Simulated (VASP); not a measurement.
# CdTe in VASP: a series of runs

Runs on CdTe. Level: PBEsol. Tasks: single point.

Everything below comes from runs of VASP 6.6.1. Logs are shortened: lines on timing, memory, paths and dates and some standing lists are left out, and cuts for length are marked.

### Step 1. The cell of the first run

It takes space group P4/nmm (No. 129, tetragonal). The conventional cell has a = 5.232 Å, b = 5.232 Å, c = 3.699 Å, α = 90.00°, β = 90.00°, γ = 90.00°. Cd (site symmetry -4m2) has 8 Te at 3.16 to 3.25 Å and 6 Cd at 3.70 Å within 4.2 Å. Within 4.2 Å of Te (site symmetry 4mm) lie 8 Cd at 3.16 to 3.25 Å and 6 Te at 3.70 Å.

### Step 2. Single point, PBEsol (mode frozen in, largest shift 0.08 Å)

INCAR

```
SYSTEM = CdTe
PREC = Accurate
ENCUT = 520
EDIFF = 1E-6
ISMEAR = 1
SIGMA = 0.2
LREAL = .False.
LASPH = .True.
NELM = 100
ALGO = Normal
ISIF = 2
LWAVE = .False.
LCHARG = .False.
GGA = PS
NBANDS = 26
```

KPOINTS

```
regular mesh
0
Gamma
  12 8 8
  0 0 0
```

POSCAR

```
CdTe
1.0
   -3.6994017959      0.0000000000      0.0000000000
    0.0000000000     -3.6994017959     -3.6994017959
    0.0000000000     -3.6994017959      3.6994017959
Cd Te
2 2
Direct
    0.0000000000      0.5000000000      0.5000000000
    0.0000000000      1.0000000000      1.0000000000
    0.4783748821      0.0000000000      0.5000000000
    0.5216251179      0.5000000000      0.0000000000
```

Potentials or basis: VASP PAW PBE potentials, release 64 (Cd, Te).

Command:

```bash
> cat potpaw_PBE.64/Cd/POTCAR potpaw_PBE.64/Te/POTCAR > POTCAR
> mpirun -np 1 vasp_std > vasp.out
```

OUTCAR:

```text
SYSTEM = CdTe
   PREC = Accurate
   ENCUT = 520
   EDIFF = 1E-6
   ISMEAR = 1
   LREAL = .False.
   LASPH = .True.
   NELM = 100
   ISIF = 2
   GGA = PS

 ion  position               nearest neighbor table
   1  0.000  0.500  0.500-   3 3.16   4 3.16   4 3.16   3 3.16   4 3.25   4 3.25   3 3.25   3 3.25
                             2 3.70   2 3.70   2 3.70   2 3.70
   2  0.000  0.000  0.000-   3 3.16   4 3.16   3 3.16   4 3.16   4 3.25   4 3.25   3 3.25   3 3.25
                             1 3.70   1 3.70   1 3.70   1 3.70
   3  0.478  0.000  0.500-   1 3.16   2 3.16   2 3.16   1 3.16   1 3.25   2 3.25   2 3.25   1 3.25

   4  0.522  0.500  0.000-   1 3.16   2 3.16   1 3.16   2 3.16   1 3.25   2 3.25   1 3.25   2 3.25

  LATTYP: Found a simple tetragonal cell.
 ALAT       =     5.2317441924
 C/A-ratio  =     0.7071067812

  Lattice vectors:

 A1 = (   0.0000000000,  -3.6994017959,  -3.6994017959)
 A2 = (   0.0000000000,  -3.6994017959,   3.6994017959)
 A3 = (  -3.6994017959,   0.0000000000,   0.0000000000)

Analysis of symmetry for initial positions (statically):
=====================================================================
 Subroutine PRICEL returns:
 Original cell was already a primitive cell.

 Routine SETGRP: Setting up the symmetry group for a
 simple tetragonal supercell.

 Subroutine GETGRP returns: Found 16 space group operations
 (whereof  8 operations were pure point group operations)
 out of a pool of 16 trial point group operations.

The static configuration has the point symmetry D_2d.
 The point group associated with its full space group is D_4h.

Analysis of symmetry for dynamics (positions and initial velocities):
=====================================================================
 Subroutine PRICEL returns:
 Original cell was already a primitive cell.

 Routine SETGRP: Setting up the symmetry group for a
 simple tetragonal supercell.

 Subroutine GETGRP returns: Found 16 space group operations
 (whereof  8 operations were pure point group operations)
 out of a pool of 16 trial point group operations.

The dynamic configuration has the point symmetry D_2d.
 The point group associated with its full space group is D_4h.

 Subroutine INISYM returns: Found 16 space group operations
 (whereof  8 operations are pure point group operations),
 and found     1 'primitive' translations

[... 90 lines left out ...]
   ISTART =      0    job   : 0-new  1-cont  2-samecut
   ICHARG =      2    charge: 1-file 2-atom 10-const
   ISPIN  =      1    spin polarized calculation?
   LNONCOLLINEAR =      F non collinear calculations
   LSORBIT =      F    spin-orbit coupling
   LASPH  =      T    aspherical Exc in radial PAW
   ENCUT  =  520.0 eV  38.22 Ry    6.18 a.u.   6.88  9.73  9.73*2*pi/ulx,y,z
   NELM   =    100;   NELMIN=  2; NELMDL= -5     # of ELM steps
   EDIFF  = 0.1E-05   stopping-criterion for ELM
   LREAL  =      F    real-space projection
[... 7 lines left out ...]
   TEBEG  =    0.0;   TEEND  =   0.0 temperature during run
   PSTRESS=    0.0 pullay stress
   NELECT =      36.0000    total number of electrons
   NUPDOWN=      -1.0000    fix difference up-down
   EMIN   =  10.00;   EMAX   =-10.00  energy-range for DOS
   EFERMI =   0.00;   METHOD = LEGACY
   ISMEAR =     1;   SIGMA  =   0.20  broadening in eV -4-tet -1-fermi 0-gaus
   EFERMI_NEDOS =   21; number of points for ismear=-14 and -15
   IALGO  =     38    algorithm
   IMIX   =      4    mixing-type and parameters
     AMIX     =   0.40;   BMIX     =  1.00
     AMIX_MAG =   1.60;   BMIX_MAG =  1.00
  volume/ion in A,a.u.               =      25.31       170.83
  Fermi-wavevector in a.u.,A,eV,Ry     =   1.159758  2.191625 18.300371  1.345039
  Thomas-Fermi vector in A             =   2.296348
   LORBIT       =      0    0 simple, 1 ext, 2 COOP (PROOUT), +10 PAW based schemes
   GGA     = PS    functional components
   LHFCALC =     F    Hartree Fock is set to
   AEXX    =    0.0000 exact exchange contribution
   IVDW    =     0    specifies the selected vdW correction
   LEPSILON=     F    determine dielectric tensor
   LRPA    =     F    only Hartree local field effects (RPA)
 non-spin polarized calculation
 Methfessel and Paxton  Order N= 1 SIGMA  =   0.20
  energy-cutoff  :      520.00
  volume of cell :      101.26
 maximum number of plane-waves:      2812
 NGX is ok and might be reduce to    28
   NGX = 13   NGY = 19   NGZ = 19

 number of electron      36.0000023 magnetization

 Free energy of the ion-electron system (eV)
  ---------------------------------------------------
  ext. energy  EPLUGINS =         0.00000000
  ---------------------------------------------------
  free energy    TOTEN  =        -9.16498281 eV

  energy without entropy =       -9.16355772  energy(sigma->0) =       -9.16450778

 E-fermi :   5.3154     XC(G=0): -10.5536

 val. band max:        5.2859244457   @ k =   0.0833   0.3750   0.2500
 cond. band min:       5.3163205227   @ k =   0.4167   0.1250   0.0000
 fundamental gap:      0.0303960770
 Fermi energy:         5.3154193697

 k-point     1 :       0.0000    0.0000    0.0000
  band No.  band energies     occupation
      1      -7.3361      2.00000
      2      -5.7468      2.00000
      3      -3.3098      2.00000
      4      -3.3097      2.00000
      5      -3.1727      2.00000
      6      -3.0958      2.00000
[... 685 lines left out ...]
     25      11.6560      0.00000
     26      12.3176      0.00000

 [... further k-points ...]

------------------------ aborting loop because EDIFF is reached ----------------------------------------

  FORCE on cell =-STRESS in cart. coord.  units (eV):
  Direction    XX          YY          ZZ          XY          YZ          ZX
  --------------------------------------------------------------------------------------
  -------------------------------------------------------------------------------------
  Total        0.1246510      0.1968721      0.1968721      0.0000000      0.0000000     -0.0000000
  in kB        1.9723411      3.1150875      3.1150875      0.0000000      0.0000000     -0.0000000
  external PRESSURE =       2.7341720 kB  Pullay stress =       0.0000000 kB

 VOLUME and BASIS-vectors are now :
 -----------------------------------------------------------------------------
  energy-cutoff  :      520.00
  volume of cell :      101.26
      direct lattice vectors                 reciprocal lattice vectors
    -3.699401796  0.000000000  0.000000000    -0.270313974  0.000000000  0.000000000
     0.000000000 -3.699401796 -3.699401796     0.000000000 -0.135156987 -0.135156987
     0.000000000 -3.699401796  3.699401796     0.000000000 -0.135156987  0.135156987

 POSITION                                       TOTAL-FORCE (eV/Angst)
 -----------------------------------------------------------------------------------
      0.00000     -3.69940      0.00000         0.000000     -0.000000      0.000000
      0.00000      0.00000      0.00000         0.000000     -0.000000      0.000000
     -1.76970     -1.84970      1.84970         0.510689     -0.000000     -0.000000
     -1.92970     -1.84970     -1.84970        -0.510689      0.000000      0.000000
 -----------------------------------------------------------------------------------
    total drift:                                0.000000      0.000000     -0.000000

  FREE ENERGIE OF THE ION-ELECTRON SYSTEM (eV)
  ---------------------------------------------------
  free  energy   TOTEN  =        -9.1649828136 eV

  energy  without entropy=       -9.1635577237  energy(sigma->0) =       -9.16450778
```

Run time: 3 min. Hardware: 1 thread of Intel Xeon Platinum 8375C at 2.90GHz (Ice Lake), shared host; peak memory 0.38 GiB.

Results:

```yaml
Free_energy: -9.1650 eV
Pressure: 0.3 GPa
Largest_force: 0.511 eV/Å
Band_gap_on_the_k_mesh: zero (band 18 reaches 5.79 eV, above the bottom of band 19 at 4.30 eV)
```

Forces in eV/Å, atoms in the order of the input:
```
Cd   0.000  0.000  0.000
Cd   0.000  0.000  0.000
Te   0.511  0.000  0.000
Te  -0.511  0.000  0.000
```

Levels at points of the mesh, in eV from the Fermi level:
```
           k point  band 16  band 17  band 18  band 19  band 20  band 21
(0.00, 0.00, 0.00)    -1.08    -1.08    -1.05    -1.01     0.74     4.82
(0.50, 0.00, 0.00)    -2.36     0.19     0.19     0.43     0.68     0.95
(0.00, 0.50, 0.00)    -3.20     0.02     0.02     2.31     2.31     3.90
(0.50, 0.50, 0.00)    -2.60    -1.39    -1.39     0.40     0.40     2.33
(0.00, 0.50, 0.50)     0.43     0.44     0.44     2.92     2.92     3.71
(0.50, 0.50, 0.50)    -4.62    -2.22    -2.22     0.80     0.80     6.63
```

Caveat: the cell differs from its parent crystal (mode frozen in, largest shift 0.08 Å); the PAW data sets were made with another functional, which shifts forces and pressure a little; spin-orbit coupling is left out, which moves the levels of the heavy elements.

[end of part 1 of 2]
